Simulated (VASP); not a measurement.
Method: PBE GGA with D3 dispersion (Becke-Johnson damping), VASP's PBE PAW potentials (set 64) (plane waves; VASP).

Input for VASP

INCAR:
```
IDIPOL  =  3
EDIFF  =  1E-5   ! SCF stop (eV)
LWAVE  =  .True.
SIGMA  =  0.1   ! width (eV)
SYMPREC  =  1E-4
GGA  =  PE
LASPH  =  .True.   ! aspherical one-centre terms
EDIFFG  =  -0.03   ! ionic stop
PREC  =  Normal
LCHARG  =  .False.
ENCUT  =  450   ! plane-wave cut-off (eV)
ISIF  =  2   ! forces and stress, cell fixed
ISMEAR  =  1   ! Methfessel-Paxton
LDIPOL  =  .True.
LMAXMIX  =  4   ! l cut-off of mixed one-centre charges
NSW  =  120   ! most ionic steps
LREAL  =  Auto   ! projection in real space or not
NELMIN  =  4
DIPOL  =  0.5 0.5 0.5
NELM  =  100
IVDW  =  12   ! D3, Becke-Johnson
IBRION  =  2
SYSTEM  =  C on Ag
ALGO  =  Normal   ! blocked Davidson
```

File POSCAR:
```
C on Ag
1
    4.9200000000     0.0000000000     0.0000000000
   -2.4600000000     4.2608450000     0.0000000000
    0.0000000000     0.0000000000    24.9840880000
Ag C
12 8
Direct
  0.0000000000   0.0000000000   0.2978813036
  0.3331583036   0.0000000000   0.3920368094
  0.3335194548   0.3335194548   0.4853507212
  0.0000000000   0.0000000000   0.5787973997
  0.3333330000   0.6666670000   0.2974943159
  0.6668416964   0.6668416964   0.3920368094
  0.6664805452   0.0000000000   0.4853507212
  0.3333330000   0.6666670000   0.5798043323
  0.6666670000   0.3333330000   0.2974943159
  0.0000000000   0.3331583036   0.3920368094
  1.0000000000   0.6664805452   0.4853507212
  0.6666670000   0.3333330000   0.5798043323
  0.3331266727   0.1664757658   0.7048413876
  0.1664757658   0.3331266727   0.7048413876
  0.3333330000   0.6666670000   0.7047705415
  0.1666519069   0.8335242342   0.7048413876
  0.8335242342   0.1666519069   0.7048413876
  0.6666670000   0.3333330000   0.7047705415
  0.8333480931   0.6668733273   0.7048413876
  0.6668733273   0.8333480931   0.7048413876
```

**KPOINTS**
```
Automatic mesh
0
Gamma
6 6 1
0 0 0
```

POTCAR, in this order: Ag C (PBE.64 set). Program: vasp_std.

### Question
What will the output report for the number of irreducible k-points (NKPTS), largest plane-wave count, number of space-group operations, FFT grid (NGX, NGY, NGZ)?

### Answer

- number of irreducible k-points (NKPTS): 7
- largest plane-wave count: 11409
- number of space-group operations: 6
- FFT grid (NGX, NGY, NGZ): 28 × 28 × 140

The cell is a stack of two materials on one in-plane lattice.
